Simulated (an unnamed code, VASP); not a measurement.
# InO (In2O2 3 layers, AB): VASP beside the unnamed code

Wanted: the spread between two codes on one cell, functional and k mesh. The structure shown is the end of the unnamed-code relaxation below.

Main program and level: unnamed code; plane waves, with VASP 6.6.1 beside it; PBE with D3(BJ).

### Step 1. The starting structure

The cell holds 12 atoms: 6 O and 6 In. Cell: a = 3.486 Å, b = 3.486 Å, c = 70.621 Å, α = 90.0°, β = 90.0°, γ = 120.0°. Vacuum lies along c.

### Step 2. The unnamed code: relaxation, PBE with D3(BJ)

The unnamed code runs on its default PAW (the set named soft_2) files.

This run makes the geometry at which the two programs are then compared.

Input file input.yaml:

```yaml
crystal:
  lattice:
    - [3.2916, 0.0, 0.0]
    - [-1.6458, 2.8506092191, 0.0]
    - [0.0, 0.0, 70.6209120433]
  atoms:
    - { symbol: O, position: [0.3333333333, 0.6666666667, 0.3596668361] }
    - { symbol: In, position: [0.0, 0.0, 0.372649091] }
    - { symbol: In, position: [0.0, 0.0, 0.412863808] }
    - { symbol: O, position: [0.3333333333, 0.6666666667, 0.4258460629] }
    - { symbol: O, position: [0.6666666667, 0.3333333333, 0.4669103867] }
    - { symbol: In, position: [0.3333333333, 0.6666666667, 0.4798926414] }
    - { symbol: In, position: [0.3333333333, 0.6666666667, 0.5201073586] }
    - { symbol: O, position: [0.6666666667, 0.3333333333, 0.5330896133] }
    - { symbol: O, position: [0.3333333333, 0.6666666667, 0.5741539371] }
    - { symbol: In, position: [0.0, 0.0, 0.587136192] }
    - { symbol: In, position: [0.0, 0.0, 0.627350909] }
    - { symbol: O, position: [0.3333333333, 0.6666666667, 0.6403331639] }
  periodic: [true, true, false]
kpoints:
  mp_grid: { grid: [12, 12, 1] }
hamiltonian:
  xc: pbe
  dispersion: d3bj
scf:
  occupations: { method: fermi_dirac, width: 0.05 }
  convergence: { dr2_threshold: 1.0e-09 }
relax:
  f_tol: 0.004
  max_steps: 90
  cell: {}
output:
  write_potential: true
  write_density: true
  volumetric_format: npy
```

On the command line:

```
> dft run input.yaml --threads 4 --pin off --max-ram 12288MiB --backend cpu --events-out ev --progress --plain --runs-dir out
```

Numbers of over 12 decimals in the logs are rounded to 6 here.

Log:

```text
Warning: relax.cell: scf.convergence.dr2_threshold = 1e-9 eV is looser than the 1.34939594982e-10 eV advised for a relaxation that steers and ends on the stress (1e-10 eV for each atom of the cell: 12, times the square of relax.cell.stress_2d_tol = 0.05 N/m over 29.8 Å (the atoms' height at the walk's start and 5 Å past either face), 1.677e-2 GPa, over a crystal's default 0.05). What an SCF threshold leaves in a stress goes as its square root, and in the free energy as the threshold itself, and one threshold admits the most on a small cell: [figures from the program's tests cut] Set scf.convergence.dr2_threshold to 1.34939594982e-10 eV or tighter. [rest of the remark cut]
Engine: dft, aarch64-unknown-linux-gnu
Pseudopotentials: kind: paw
Pseudopotential: O, paw, valence charge 6, recommended cutoff 420 eV (normal), O.paw
Pseudopotential: In, paw, valence charge 13, recommended cutoff 420 eV (normal), In.paw
Functional definition: PBE
  parameter kappa = 0.804
  parameter beta = 0.066725
  exchange = pbe_x(kappa = kappa, mu = beta*pi^2/3)
  correlation = pbe_c(beta = beta)
Crystal: 12 atoms, lattice volume = 662.641 Å³
Basis set: ecut = 420 eV, 13221 PW (Γ), exchange–correlation on 48×48×960 points (8 copies of the dense FFT grid, shifted against one another)
Bands: 69, of which v1, the nominal top of the filled ones, is band 57 counted from 1 (56 counted from 0)
Symmetry: 12 space group operations
Space group: P-6m2 (ITA 187), of the structure as read, at distance tolerance 8.7e-5 Å
k-points: 19 of 144 (time reversal used)
Non-local potential: O, projectors of the file, l = 0: 2, l = 1: 2, l = 2: 1
Non-local potential: In, projectors of the file, l = 0: 2, l = 1: 2, l = 2: 2, l = 3: 2
PAW form: soft (Blöchl's): semilocal exchange-correlation on the pseudo side does not see the compensation charge
PAW one-centre angular grid: O, 110 points (default); XC on 64 Gauss nodes
PAW one-centre angular grid: In, 590 points (default); XC on 64 Gauss nodes
Initial density: superposition of atomic densities (neutral atoms: chi_scale 0, normalization atom), corrected by the library's trained network
Initial wavefunctions: pseudopotential atomic-orbital guess
Functional: x = pbe(κ = 0.804, μ = 0.219515), c = pbe(β = 0.066725)
SCF iter   1: F=—  HF=-36991.502500 eV  |F-HF|=—  |Δ(HF+E_count)|=         —  Δρ=4.50e-3  dr2=2.22e-1  ethr=1.77e-3  ⟨swp⟩=11.5  Hψ=8008  notcnv=0  defer=20
preconditioner: auto → Resta (q_TF=auto, 2.035 Å⁻¹)  ε∞=2.1  [insulator: Δε(μ)=0.620 eV  Ē_g=14.969 eV  σ=0.050 eV  W_gap=0.99  n_scr=44 (ndim 8)  ℏωp=15.4 eV  f_vac=0.681  D(μ)=0.00/eV (n_scr^D=0)  ε∞_Penn≈2.1  vacuum switching on, ρ_ref=1.6e-2 e/Å³]
SCF iter   2: F=—  HF=-36991.482083 eV  |F-HF|=—  |Δ(HF+E_count)|=   2.04e-2  Δρ=4.01e-3  dr2=1.12e-1  ethr=1.95e-4  ⟨swp⟩=4.4  Hψ=3261  notcnv=0  defer=91
SCF iter   3: F=—  HF=-36991.461508 eV  |F-HF|=—  |Δ(HF+E_count)|=   2.06e-2  Δρ=9.54e-4  dr2=7.19e-3  ethr=9.79e-5  ⟨swp⟩=3.3  Hψ=2731  notcnv=0  defer=91
SCF iter   4: F=—  HF=-36991.462964 eV  |F-HF|=—  |Δ(HF+E_count)|=   1.46e-3  Δρ=1.01e-3  dr2=2.00e-2  ethr=6.31e-6  ⟨swp⟩=3.3  Hψ=2895  notcnv=0  defer=91
SCF iter   5: F=—  HF=-36991.461400 eV  |F-HF|=—  |Δ(HF+E_count)|=   1.56e-3  Δρ=1.18e-4  dr2=9.73e-5  ethr=6.31e-6  ⟨swp⟩=2.3  Hψ=1623  notcnv=0  defer=91
SCF iter   6: F=—  HF=-36991.461543 eV  |F-HF|=—  |Δ(HF+E_count)|=   1.43e-4  Δρ=6.96e-5  dr2=2.72e-5  ethr=8.54e-8  ⟨swp⟩=3.4  Hψ=3294  notcnv=0  defer=91
SCF iter   7: F=—  HF=-36991.461543 eV  |F-HF|=—  |Δ(HF+E_count)|=   3.07e-7  Δρ=2.33e-5  dr2=3.19e-6  ethr=2.38e-8  ⟨swp⟩=3.5  Hψ=2754  notcnv=0  defer=91
SCF iter   8: F=—  HF=-36991.461406 eV  |F-HF|=—  |Δ(HF+E_count)|=   1.37e-4  Δρ=1.02e-5  dr2=8.40e-7  ethr=2.80e-9  ⟨swp⟩=3.4  Hψ=2930  notcnv=0  defer=95
SCF iter   9: F=—  HF=-36991.461406 eV  |F-HF|=—  |Δ(HF+E_count)|=   6.24e-8  Δρ=3.57e-6  dr2=9.02e-8  ethr=7.37e-10  ⟨swp⟩=2.9  Hψ=2338  notcnv=0  defer=95
SCF iter  10: F=—  HF=-36991.461406 eV  |F-HF|=—  |Δ(HF+E_count)|=   4.87e-8  Δρ=1.32e-6  dr2=7.99e-9  ethr=7.91e-11  ⟨swp⟩=3.3  Hψ=2591  notcnv=0  defer=95
SCF iter  11: F=—  HF=-36991.461406 eV  |F-HF|=—  |Δ(HF+E_count)|=   4.13e-8  Δρ=4.33e-7  dr2=1.13e-9  ethr=7.01e-12  ⟨swp⟩=3.1  Hψ=2828  notcnv=0  defer=95
SCF iter  12: F=-36991.461406 eV  HF=-36991.461406 eV  |F-HF|=1.31e-10  |Δ(HF+E_count)|=   1.31e-9  Δρ=1.11e-7  dr2=7.19e-11  ethr=1.00e-12  ⟨swp⟩=10.7  Hψ=9828  notcnv=0
[...]
WARN: The output density's exchange-correlation potential varies sharply where the density is thin. Do not read a vacuum level from v_tot or v_xc, or from such a field of the output density. On a cell that repeats whose density bears no net charge and no dipole along the vacuum's axis use v_es (v_loc + v_h of the components); under efield.dipole_correction with no amplitude use v_es + v_field, which holds any externa [...]
SCF converged after 10 iterations
an eigenvalue changed by more than its tolerance at an iteration that met the thresholds in force, so the SCF went on 2 times, its first undamped step at iteration 8: the last check found none over its tolerance
Free energy (F): -36992.259257 eV
Harris-Foulkes:  -36992.259257 eV  (|F-HF|=1.76e-9)
Internal energy: -36992.246636 eV  (E = F + TS)
E sigma→0 (E₀):  -36992.252947 eV
Entropy (-TS):   -0.012621 eV (-1.052 meV/atom)
Fermi energy:    -5.783855 eV
--- Per-component energies (eV) ---
  E_band       = -1842.563339
  E_kinetic    = 2505.456195
  E_local      = -1281535.443108  (includes V_loc(G=0)·N_el)
  E_nonlocal   = 2501.751092
  E_hartree    = 638945.639569
  E_xc         = -1728.248294
  E_vxc        = -1153.221134  (∫ρ·V_xc dr)
  E_paw        = -25889.706300  (= ΣΔE_a)
  E_vpaw       = -2052.380916  (= ΣTr[D̂ρ^β])
  E_aug_tail   = 0.014460  (compensation charges beyond the density's cutoff)
  E_ewald      = 628210.586812
  E_disp       = -2.297062  (pairwise vdW)
  E_smearing   = -0.012621  (= −TS)
  E_closure    = -0.000000  (closes the sum)
  Σ components = -36992.259257   (vs F -36992.259257, Δ=0.00e0)
--- Forces (eV/Å), atoms counted from 1 ---
  atom   1  O     -0.00000000     0.00000000    -0.00139592
  atom   2  In     0.00000000     0.00000000     0.00151010
  atom   3  In     0.00000000     0.00000000    -0.00020362
  atom   4  O      0.00000000     0.00000000     0.00098032
  atom   5  O     -0.00000000     0.00000000     0.00091452
  atom   6  In     0.00000000     0.00000000     0.00104024
  atom   7  In    -0.00000000     0.00000000    -0.00104024
  atom   8  O     -0.00000000     0.00000000    -0.00091452
  atom   9  O     -0.00000000     0.00000000    -0.00098032
  atom  10  In    -0.00000000     0.00000000     0.00020362
  atom  11  In    -0.00000000     0.00000000    -0.00151010
  atom  12  O      0.00000000     0.00000000     0.00139592
  max |Σ_I F_I| component: 1.38e-15 eV/Å
--- 2D stress c σ (N/m, compression-positive) ---
        0.023302      -0.000000       0.000000
       -0.000000       0.023302       0.000000
        0.000000       0.000000       0.000000
  P = ½ c Tr σ = 0.0233 N/m
--- Band table (eV; the first three rows and the last of 19) ---
  k-point 0: bands = [... 53 lower, -7.8589, -7.8041, -7.4553, -6.6538, -6.3277, -5.4812, -4.5986, -2.9703, ... 8 higher]
  k-point 1: bands = [... 53 lower, -7.9055, -7.3201, -7.1061, -6.4688, -5.9258, -5.3424, -4.4500, -2.7940, ... 8 higher]
  k-point 2: bands = [... 53 lower, -8.0378, -6.9497, -6.8350, -6.2854, -5.1235, -4.8636, -4.0369, -2.3699, ... 8 higher]
  k-point 18: bands = [... 53 lower, -7.8643, -6.3821, -6.3783, -5.7634, -3.0027, -2.9990, -2.4496, -1.8564, ... 8 higher]
  the weakly bound empty levels are not read free of the cell's end (no_gap_told)
--- Relaxed structure (16 steps of the walk, 14 accepted, 2 SCFs on fresh bases) ---
  F+E_penalty+E_count = -36992.25925721 eV   max|allowed force component| = 1.510e-3 eV/Å   (the final SCF, on the basis selected at the relaxed cell)
  cell:  # Å, volume = 743.3078 Å³
    - [3.486200, 1.0802496022353335e-17, 0]
    - [-1.743100, 3.019138, 0]
    - [0, 0, 70.6209120433]
  atoms:
    - { symbol: O, position: [0.333333, 0.666667, 0.380122] }
    - { symbol: In, position: [-1.9501829729420487e-17, -3.083952846216893e-17, 0.390700] }
    - { symbol: In, position: [-1.951339689890282e-17, -3.0839528462168923e-17, 0.430944] }
    - { symbol: O, position: [0.333333, 0.666667, 0.441769] }
    - { symbol: O, position: [0.666667, 0.333333, 0.470111] }
    - { symbol: In, position: [0.333333, 0.666667, 0.479728] }
    - { symbol: In, position: [0.333333, 0.666667, 0.520272] }
    - { symbol: O, position: [0.666667, 0.333333, 0.529889] }
    - { symbol: O, position: [0.333333, 0.666667, 0.558231] }
    - { symbol: In, position: [-5.158225866954923e-18, -3.0839528462168923e-17, 0.569056] }
    - { symbol: In, position: [-5.169793036437017e-18, -3.083952846216893e-17, 0.609300] }
    - { symbol: O, position: [0.333333, 0.666667, 0.619878] }
```

The job ended after 11 min (4 threads of Arm Neoverse V1, shared host; peak memory 1.8 GiB).

Reading the cycles: dr2 is the Hartree energy of the density residual (eV), the measure of convergence; HF is the Harris–Foulkes estimate of the energy, which meets the free energy F at convergence.

(Continued in part 2 of 2.)

[Lines on the potential files, build, host, timing and source positions are cut from VASP's logs without a mark.]

[Logs are printed without paths, hosts, clocks, repeated set-up lines and the standing remarks that a program may print on its own settings, such as how far it seeks lower states.]

[Hosts, paths, dates, database ids (printed as entryN), source tags and the programs' standing remarks are cut or masked in the printed files.]

[VASP runs that did not converge can be left out without a line of their own.]
